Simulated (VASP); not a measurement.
# Cs2AgBiBr6: what each functional gives, and what it costs, part 5 of 6

Aim: compute the gap of Cs2AgBiBr6 from the cheapest level upwards and hold each value against experiment. The start is a computed cell from the Materials Project.

VASP 6.6.1, plane waves and PAW; the level of theory is named at each step.

So far, least gap on mesh and path (eV): step 2 (bands, level LDA, k 2×2×2) 1.14; step 4 (bands, level PBE, k 2×2×2) 1.31; step 5 (bands, level r2SCAN, k 2×2×2) 1.70; step 7 (bands, level BLYP, k 2×2×2) 1.33; step 8 (bands, level AM05, k 2×2×2) 1.26.

## (10) Bands with HSE06, k 2×2×2

This step: HSE06; plane waves and PAW (Cs_sv, Ag, Bi_d, Br) (VASP 6.6.1).

HSE06 mixes in a quarter of exact exchange at short range, at far higher cost; in semiconductors this cures much of the gap error, while metals seldom gain.

INCAR reads:

```
SYSTEM = Cs2AgBiBr6
PREC = Accurate
ENCUT = 400
EDIFF = 1E-06
NELM = 100
ISMEAR = 0
SIGMA = 0.02
LREAL = .FALSE.
ALGO = Normal
LHFCALC = .TRUE.
AEXX = 0.25
GGA = PE
HFSCREEN = 0.2
LASPH = .TRUE.
NBANDS = 53
PRECFOCK = Fast
LORBIT = 11
LWAVE = .FALSE.
LCHARG = .FALSE.
```

POSCAR reads:

```
Cs2AgBiBr6
1.0
    0.0000000000      5.7441480000      5.7441480000
    5.7441480000      0.0000000000      5.7441480000
    5.7441480000      5.7441480000      0.0000000000
Cs Ag Bi Br
2 1 1 6
Direct
    0.7500000000      0.7500000000      0.7500000000
    0.2500000000      0.2500000000      0.2500000000
    0.5000000000      0.5000000000      0.5000000000
    0.0000000000      0.0000000000      0.0000000000
    0.7491940000      0.2508060000      0.2508060000
    0.2508060000      0.2508060000      0.7491940000
    0.2508060000      0.7491940000      0.7491940000
    0.2508060000      0.7491940000      0.2508060000
    0.7491940000      0.2508060000      0.7491940000
    0.7491940000      0.7491940000      0.2508060000
```

KPOINTS reads:

```
Automatic mesh
0
Gamma
2 2 2
0 0 0
```

KPOINTS_OPT reads:

```
Line mode
6
Line-mode
Reciprocal
  0.00000000   0.00000000   0.00000000 GAMMA
  0.50000000   0.00000000   0.50000000 X

  0.50000000   0.00000000   0.50000000 X
  0.50000000   0.25000000   0.75000000 W

  0.50000000   0.25000000   0.75000000 W
  0.37500000   0.37500000   0.75000000 K

  0.37500000   0.37500000   0.75000000 K
  0.00000000   0.00000000   0.00000000 GAMMA

  0.00000000   0.00000000   0.00000000 GAMMA
  0.50000000   0.50000000   0.50000000 L

  0.50000000   0.50000000   0.50000000 L
  0.62500000   0.25000000   0.62500000 U

  0.62500000   0.25000000   0.62500000 U
  0.50000000   0.25000000   0.75000000 W

  0.50000000   0.25000000   0.75000000 W
  0.50000000   0.50000000   0.50000000 L

  0.50000000   0.50000000   0.50000000 L
  0.37500000   0.37500000   0.75000000 K

  0.62500000   0.25000000   0.62500000 U
  0.50000000   0.00000000   0.50000000 X
```

The projector-augmented-wave data sets are Cs_sv, Ag, Bi_d and Br (PBE family, release 64).

The WAVECAR or CHGCAR of an earlier step is read.

Launch:

```console
mpirun -np 8 vasp_std
```

What it wrote:

```text
[banner, memory and clock lines left out]
running    8 mpi-ranks, on    1 nodes
[...]
[... a notice as in an earlier step ...]

 LDA part: xc-table for (Slater+PW92), standard interpolation
|                                                                             |
|           W    W    AA    RRRRR   N    N  II  N    N   GGGG   !!!           |
|           W    W   A  A   R    R  NN   N  II  NN   N  G    G  !!!           |
|           W    W  A    A  R    R  N N  N  II  N N  N  G       !!!           |
|           W WW W  AAAAAA  RRRRR   N  N N  II  N  N N  G  GGG   !            |
|           WW  WW  A    A  R   R   N   NN  II  N   NN  G    G                |
|           W    W  A    A  R    R  N    N  II  N    N   GGGG   !!!           |
|                                                                             |
|     The number of bands has been changed from the values supplied in        |
|     The orbitals not found in the WAVECAR file will be initialized with     |
|     random numbers, which is usually adequate. For correlated               |
[...]
1 F= -.35393388E+02 E0= -.35393388E+02  d E =-.985646E-39
 Start KPOINTS_OPT (optional k-point list driver)
k-point batch [1-3\60]
       N       E                     dE             ncg
DAV:   1     0.521021736239E+02   -0.61247E+03      344
DAV:   2    -0.191509531304E+04   -0.19672E+04      376
DAV:   3    -0.220699974220E+04   -0.29190E+03      400
DAV:   4    -0.222048649067E+04   -0.13487E+02      376
DAV:   5    -0.222081707812E+04   -0.33059E+00      448
DAV:   6    -0.222082709343E+04   -0.10015E-01      416
DAV:   7    -0.222082744345E+04   -0.35003E-03      440
DAV:   8    -0.222082745186E+04   -0.84089E-05      352
DAV:   9    -0.222082745209E+04   -0.22805E-06      272
[...]
k-point batch [58-60\60]
       N       E                     dE             ncg
DAV:   1    -0.282064784959E+02   -0.41650E+04      352
DAV:   2    -0.196124932809E+04   -0.19330E+04      400
DAV:   3    -0.221859546022E+04   -0.25735E+03      400
DAV:   4    -0.222776656988E+04   -0.91711E+01      408
DAV:   5    -0.222798617676E+04   -0.21961E+00      432
DAV:   6    -0.222799302452E+04   -0.68478E-02      432
DAV:   7    -0.222799334288E+04   -0.31836E-03      472
DAV:   8    -0.222799335162E+04   -0.87328E-05      376
DAV:   9    -0.222799335195E+04   -0.33109E-06      312
```

Run time: 21 min. Hardware: 8 MPI ranks of Intel Xeon 6975P-C (Granite Rapids), shared host; peak memory 3.5 GiB; 2.8 h of CPU time.

OUTCAR, selected parts (step 10):

```text
 POSITION                                       TOTAL-FORCE (eV/Angst)
 -----------------------------------------------------------------------------------
      8.61622      8.61622      8.61622         0.000000     -0.000000     -0.000000
      2.87207      2.87207      2.87207         0.000000     -0.000000     -0.000000
      5.74415      5.74415      5.74415         0.000000     -0.000000     -0.000000
      0.00000      0.00000      0.00000         0.000000     -0.000000     -0.000000
      2.88133      5.74415      5.74415        -0.198612     -0.000000     -0.000000
      5.74415      5.74415      2.88133         0.000000     -0.000000     -0.198612
      8.60696      5.74415      5.74415         0.198612     -0.000000     -0.000000
      5.74415      2.88133      5.74415         0.000000     -0.198612     -0.000000
      5.74415      8.60696      5.74415         0.000000      0.198612     -0.000000
      5.74415      5.74415      8.60696         0.000000     -0.000000      0.198612
 -----------------------------------------------------------------------------------
    total drift:                                0.000039     -0.000056      0.000068

  FREE ENERGIE OF THE ION-ELECTRON SYSTEM (eV)
  ---------------------------------------------------
  free  energy   TOTEN  =       -35.3933880183 eV

  energy  without entropy=      -35.3933880183  energy(sigma->0) =      -35.39338802

[... 1 part as in an earlier step ...]

[... 2 further parts left out ...]
[key lines of the parts left out:]
E-fermi :   0.2629
```

The k-mesh is coarse for exact exchange; levels may shift by about 0.1 eV on a finer one.

The electronic bands at the labelled points (eV, zero at the valence-band top; v1 is the highest filled band, c1 the lowest empty one):

```csv
point,v4,v3,v2,v1,c1,c2,c3,c4
Γ,-1.17,-1.17,-0.74,-0.74,3.23,3.23,3.23,4.70
0.60 of the way,-1.52,-1.17,-0.75,-0.69,3.53,3.53,3.64,5.68
X,-1.60,-1.18,-0.75,0.00,3.67,3.67,4.00,5.55
0.40 of the way,-1.58,-1.22,-0.89,-0.04,3.60,3.70,3.97,5.81
W,-1.41,-1.41,-1.29,-0.10,3.51,3.85,3.85,6.38
0.60 of the way,-1.51,-1.35,-1.12,-0.15,3.30,3.90,4.02,6.28
K,-1.53,-1.34,-1.05,-0.18,3.23,3.91,4.10,6.22
0.60 of the way,-1.32,-1.24,-1.17,-0.96,2.97,3.42,3.95,5.25
Γ,-1.17,-1.17,-0.74,-0.74,3.23,3.23,3.23,4.70
0.40 of the way,-1.34,-1.23,-1.01,-1.01,2.87,3.64,3.64,5.08
L,-1.43,-1.26,-1.26,-1.20,2.25,4.45,4.45,6.06
0.40 of the way,-1.46,-1.45,-1.22,-0.76,2.49,4.29,4.39,6.23
U,-1.53,-1.34,-1.05,-0.18,3.23,3.91,4.10,6.22
0.40 of the way,-1.51,-1.35,-1.12,-0.15,3.30,3.90,4.02,6.28
W,-1.41,-1.41,-1.29,-0.10,3.51,3.85,3.85,6.38
0.60 of the way,-1.47,-1.40,-1.24,-0.67,2.56,4.25,4.37,6.28
L,-1.43,-1.26,-1.26,-1.20,2.25,4.45,4.45,6.06
0.60 of the way,-1.47,-1.45,-1.17,-0.51,2.75,4.12,4.32,6.40
K,-1.53,-1.34,-1.05,-0.18,3.23,3.91,4.10,6.22
jump to U,-1.53,-1.34,-1.05,-0.18,3.23,3.91,4.10,6.22
0.60 of the way,-1.59,-1.20,-0.82,-0.03,3.57,3.75,3.99,5.69
X,-1.60,-1.18,-0.75,0.00,3.67,3.67,4.00,5.55
```

Of the projections kept (Cs, Ag, Bi, Br), the largest for each band there; the rest of the weight can lie on other orbitals:

```csv
point,v4,v3,v2,v1,c1,c2,c3,c4
Γ,Br 1.00,Br 1.00,Br 0.60,Br 0.60,Bi 0.59,Bi 0.59,Bi 0.59,Br 0.55
X,Br 0.76,Br 1.00,Br 0.60,Br 0.62,Bi 0.59,Bi 0.59,Bi 0.59,Ag 0.58
W,Br 0.98,Br 0.98,Br 0.62,Br 0.62,Bi 0.43,Bi 0.59,Bi 0.59,Br 0.43
K,Br 0.88,Br 0.94,Br 0.66,Br 0.62,Bi 0.49,Bi 0.59,Bi 0.55,Ag 0.45
Γ,Br 1.00,Br 1.00,Br 0.60,Br 0.60,Bi 0.59,Bi 0.59,Bi 0.59,Br 0.55
L,Br 0.99,Br 0.78,Br 0.78,Br 0.80,Bi 0.52,Bi 0.52,Bi 0.52,Br 0.52
```

The gap is 2.25 eV, indirect, from X to L. Against LDA that is +1.11 eV; this run took 13 times the core time, on fewer points of the path.

## (11) Bands with PBE + SOC

This step: PBE, spin-orbit coupling; plane waves and PAW (Cs_sv, Ag, Bi_d, Br) (VASP 6.6.1).

Spin-orbit coupling needs spinors and the noncollinear program, where each band holds one electron.

INCAR reads:

```
SYSTEM = Cs2AgBiBr6
PREC = Accurate
ENCUT = 400
EDIFF = 1E-06
NELM = 100
ISMEAR = 0
SIGMA = 0.02
LREAL = .FALSE.
ALGO = Normal
GGA = PE
LNONCOLLINEAR = .TRUE.
MAGMOM = 0 0 0 0 0 0 0 0 0 0 0 0 0 0 0 0 0 0 0 0 0 0 0 0 0 0 0 0 0 0
NBANDS = 106
GGA_COMPAT = .FALSE.
LASPH = .TRUE.
LSORBIT = .TRUE.
LMAXMIX = 4
LORBIT = 11
LWAVE = .FALSE.
LCHARG = .FALSE.
KPAR = 2
NCORE = 4
```

POSCAR is that of step 10.

KPOINTS reads:

```
Automatic mesh
0
Gamma
3 3 3
0 0 0
```

Changes to KPOINTS_OPT since step 10:

```diff
@@ -1,3 +1,3 @@
 Line mode
-6
+12
 Line-mode
```

Launch:

```console
mpirun -np 8 vasp_ncl
```

What it wrote:

```text
[banner, memory and clock lines left out]
running    8 mpi-ranks, on    1 nodes
[...]
LDA part: xc-table for (Slater+PW92), standard interpolation
 POSCAR, INCAR and KPOINTS ok, starting setup
[...]
entering main loop
       N       E                     dE             d eps       ncg     rms          rms(c)
DAV:   1     0.651807227837E+03    0.65181E+03   -0.31950E+04   888   0.115E+03
DAV:   2     0.438925652456E+02   -0.60791E+03   -0.58944E+03  1056   0.270E+02
DAV:   3    -0.291455388148E+02   -0.73038E+02   -0.72484E+02  1016   0.116E+02
DAV:   4    -0.319397672201E+02   -0.27942E+01   -0.27841E+01  1032   0.287E+01
[...]
DAV:  13    -0.307074495710E+02   -0.98900E-05   -0.12901E-05  1016   0.172E-02    0.103E-02
DAV:  14    -0.307074514212E+02   -0.18502E-05   -0.42823E-06   952   0.767E-03    0.370E-03
DAV:  15    -0.307074518737E+02   -0.45251E-06   -0.15929E-06   720   0.515E-03
   1 F= -.30707452E+02 E0= -.30707452E+02  d E =-.647474E-12  mag=     0.0000     0.0000     0.0000
 Start KPOINTS_OPT (optional k-point list driver)
k-point batch [1-4\120]
       N       E                     dE             ncg
DAV:   1     0.210929307085E+03   -0.10173E+03      912
DAV:   2    -0.216686222181E+04   -0.23778E+04     1024
DAV:   3    -0.246734204300E+04   -0.30048E+03     1008
DAV:   4    -0.247801109882E+04   -0.10669E+02      992
DAV:   5    -0.247843704592E+04   -0.42595E+00     1168
DAV:   6    -0.247844840246E+04   -0.11357E-01     1128
DAV:   7    -0.247844867871E+04   -0.27625E-03     1216
DAV:   8    -0.247844868294E+04   -0.42280E-05     1160
DAV:   9    -0.247844868301E+04   -0.70854E-07      648
[...]
k-point batch [117-120\120]
       N       E                     dE             ncg
DAV:   1     0.218705113411E+03   -0.50261E+04      912
DAV:   2    -0.219824624318E+04   -0.24170E+04     1046
DAV:   3    -0.247929220446E+04   -0.28105E+03     1016
DAV:   4    -0.248913666250E+04   -0.98445E+01     1016
DAV:   5    -0.248951082273E+04   -0.37416E+00     1152
DAV:   6    -0.248952195578E+04   -0.11133E-01     1184
DAV:   7    -0.248952213053E+04   -0.17475E-03     1168
DAV:   8    -0.248952213340E+04   -0.28689E-05     1184
DAV:   9    -0.248952213344E+04   -0.45157E-07      656
```

Wall time 11 min (8 MPI ranks); peak memory 3.4 GiB.

OUTCAR, selected parts (step 11):

```text
  Total       -0.0136209     -0.0136209     -0.0136209     -0.0000000      0.0000000     -0.0000000
  in kB       -0.0575718     -0.0575718     -0.0575718     -0.0000000      0.0000000     -0.0000000
  external PRESSURE =      -0.0575718 kB  Pullay stress =       0.0000000 kB

 POSITION                                       TOTAL-FORCE (eV/Angst)
 -----------------------------------------------------------------------------------
      8.61622      8.61622      8.61622        -0.000000     -0.000000     -0.000000
      2.87207      2.87207      2.87207        -0.000000     -0.000000     -0.000000
      5.74415      5.74415      5.74415        -0.000000     -0.000000     -0.000000
      0.00000      0.00000      0.00000        -0.000000     -0.000000     -0.000000
      2.88133      5.74415      5.74415         0.103230     -0.000000     -0.000000
      5.74415      5.74415      2.88133        -0.000000     -0.000000      0.103230
      8.60696      5.74415      5.74415        -0.103230     -0.000000     -0.000000
      5.74415      2.88133      5.74415        -0.000000      0.103230     -0.000000
      5.74415      8.60696      5.74415        -0.000000     -0.103230     -0.000000
      5.74415      5.74415      8.60696        -0.000000     -0.000000     -0.103230
 -----------------------------------------------------------------------------------
    total drift:                                0.000000      0.000000      0.000000

  FREE ENERGIE OF THE ION-ELECTRON SYSTEM (eV)
  ---------------------------------------------------
  free  energy   TOTEN  =       -30.7074518737 eV

  energy  without entropy=      -30.7074518737  energy(sigma->0) =      -30.70745187

 magnetization (x)
# of ion       s       p       d       tot
------------------------------------------
    1        0.000   0.000   0.000   0.000
    2       -0.000   0.000   0.000  -0.000
    3       -0.000   0.000   0.000  -0.000
    4       -0.000   0.000   0.000  -0.000
    5        0.000  -0.000   0.000  -0.000
    6        0.000   0.000   0.000   0.000
    7        0.000  -0.000   0.000  -0.000
    8        0.000   0.000   0.000   0.000
    9        0.000   0.000   0.000   0.000
   10        0.000   0.000   0.000   0.000
--------------------------------------------------
tot         -0.000   0.000   0.000   0.000

 magnetization (y)
# of ion       s       p       d       tot
------------------------------------------
    1        0.000   0.000   0.000   0.000
    2        0.000   0.000   0.000   0.000
    3       -0.000   0.000   0.000  -0.000
    4        0.000   0.000  -0.000   0.000
    5       -0.000   0.000  -0.000  -0.000
    6        0.000   0.000  -0.000   0.000
    7       -0.000   0.000  -0.000  -0.000
    8        0.000   0.000   0.000   0.000
    9        0.000   0.000   0.000   0.000
   10        0.000   0.000  -0.000   0.000
--------------------------------------------------
tot          0.000   0.000  -0.000  -0.000

 magnetization (z)
# of ion       s       p       d       tot
------------------------------------------
    1        0.000   0.000   0.000   0.000
    2        0.000   0.000   0.000   0.000
    3        0.000   0.000   0.000   0.000
    4        0.000   0.000   0.000   0.000
    5        0.000   0.000   0.000   0.000
    6        0.000   0.000   0.000   0.000
    7        0.000   0.000   0.000   0.000
    8       -0.000   0.000  -0.000  -0.000
    9       -0.000   0.000  -0.000  -0.000
   10        0.000   0.000   0.000   0.000
--------------------------------------------------
tot          0.000   0.000  -0.000  -0.000

[... 1 part as in an earlier step ...]

[... 2 further parts left out ...]
[key lines of the parts left out:]
E-fermi :   0.5450
```

VASP adds spin-orbit coupling inside the spheres on scalar-relativistic partial waves, which describe the 6p1/2 states imperfectly, so such gaps can be off by a tenth of an eV or more.

Electronic bands along the path, in eV, zero at the valence-band top; v1 is the highest filled band, c1 the lowest empty one:

```csv
point,v4,v3,v2,v1,c1,c2,c3,c4
Γ,-0.56,-0.56,-0.56,-0.56,1.40,1.40,2.80,2.80
0.55 of the way,-0.76,-0.76,-0.58,-0.58,1.74,1.74,3.00,3.00
X,-0.58,-0.58,0.00,0.00,1.87,1.87,3.30,3.30
0.55 of the way,-0.82,-0.82,-0.06,-0.06,1.89,1.89,3.15,3.15
W,-1.08,-1.08,-0.09,-0.09,1.91,1.91,3.08,3.08
0.55 of the way,-0.96,-0.96,-0.14,-0.14,1.86,1.86,3.06,3.06
K,-0.87,-0.87,-0.18,-0.18,1.82,1.82,3.05,3.05
0.45 of the way,-1.05,-1.05,-0.78,-0.78,1.62,1.62,2.77,2.77
Γ,-0.56,-0.56,-0.56,-0.56,1.40,1.40,2.80,2.80
0.45 of the way,-0.98,-0.98,-0.77,-0.77,1.49,1.49,2.78,2.78
L,-1.11,-1.11,-0.92,-0.92,1.17,1.17,3.19,3.19
0.45 of the way,-1.00,-1.00,-0.63,-0.63,1.42,1.42,3.10,3.10
U,-0.87,-0.87,-0.18,-0.18,1.82,1.82,3.05,3.05
0.55 of the way,-0.99,-0.99,-0.12,-0.12,1.87,1.87,3.06,3.06
W,-1.08,-1.08,-0.09,-0.09,1.91,1.91,3.08,3.08
0.55 of the way,-1.03,-1.03,-0.54,-0.54,1.49,1.49,3.08,3.08
L,-1.11,-1.11,-0.92,-0.92,1.17,1.17,3.19,3.19
0.55 of the way,-0.99,-0.99,-0.53,-0.53,1.51,1.51,3.07,3.07
K,-0.87,-0.87,-0.18,-0.18,1.82,1.82,3.05,3.05
jump to U,-0.87,-0.87,-0.18,-0.18,1.82,1.82,3.05,3.05
0.45 of the way,-0.70,-0.70,-0.05,-0.05,1.87,1.87,3.18,3.18
X,-0.58,-0.58,0.00,0.00,1.87,1.87,3.30,3.30
```

Of the projections kept (Cs, Ag, Bi, Br), the largest for each band there; the rest of the weight can lie on other orbitals:

```csv
point,v4,v3,v2,v1,c1,c2,c3,c4
Γ,Br 0.56,Br 0.56,Br 0.56,Br 0.56,Bi 0.53,Bi 0.53,Bi 0.59,Bi 0.59
X,Br 0.53,Br 0.53,Br 0.58,Br 0.58,Bi 0.52,Bi 0.52,Bi 0.59,Bi 0.59
W,Br 0.58,Br 0.58,Br 0.58,Br 0.58,Bi 0.45,Bi 0.45,Bi 0.43,Bi 0.43
K,Br 0.60,Br 0.60,Br 0.58,Br 0.58,Bi 0.45,Bi 0.45,Bi 0.47,Bi 0.47
Γ,Br 0.56,Br 0.56,Br 0.56,Br 0.56,Bi 0.53,Bi 0.53,Bi 0.59,Bi 0.59
L,Br 0.87,Br 0.87,Br 0.72,Br 0.72,Bi 0.47,Bi 0.47,Br 0.45,Br 0.45
```

The gap is 1.17 eV, indirect, from X to L. Against PBE that is -0.15 eV, on another mesh; this run took 4.8 times the core time. The gap lies -0.95 eV from the measured 2.12 eV.

(Part 5 of 6 ends here.)

[Lines on the potential files, build, host, timing and source positions are cut from VASP's logs without a mark.]

[Logs are printed without paths, hosts, clocks, repeated set-up lines and the standing remarks that a program may print on its own settings, such as how far it seeks lower states.]

[Hosts, paths, dates, database ids (printed as entryN), source tags and the programs' standing remarks are cut or masked in the printed files.]

[A measured line is paired with the nearest computed mode of its activity, which favours agreement.]

[In band tables of VASP the shares of atoms and orbitals are scaled to a sum of 1 inside the atoms' spheres.]
